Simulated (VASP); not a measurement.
Here is the system:

```
ZnS
1.0
    1.89793    -3.28732     0.00000
    1.89793     3.28732     0.00000
    0.00000     0.00000     6.23371
Zn S
2 2
Cartesian
  1.89793  -1.09577   3.11877
  1.89793   1.09577   0.00191
  1.89793  -1.09577   5.45259
  1.89793   1.09577   2.33573
```

Method: SCAN meta-GGA, VASP's PBE PAW potentials (set 64) (plane waves; VASP 6.6.1). Settings: 520 eV cut-off, 8×8×4 Γ-centred mesh, tetrahedra with Blöchl corrections, potentials Zn S.

The cores are frozen, which limits the accuracy of field gradients.

Q: Give the principal components of the electric field gradient (V/Å²) and the asymmetry η at each nucleus.

A: 
| atom | Vxx | Vyy | Vzz | η |
|---|---|---|---|---|
| Zn1 | -0.6 | -0.5 | 1.1 | 0.01 |
| Zn2 | -0.6 | -0.5 | 1.1 | 0.01 |
| S3 | -1.4 | -1.4 | 2.8 | 0.00 |
| S4 | -1.4 | -1.4 | 2.8 | 0.00 |

The compound is ZnS in the wurtzite structure, the high-temperature form. It was relaxed first. Every atom sits on a threefold axis, so by symmetry Vxx = Vyy and η = 0; the small split at Zn is numerical noise, enlarged by rounding.
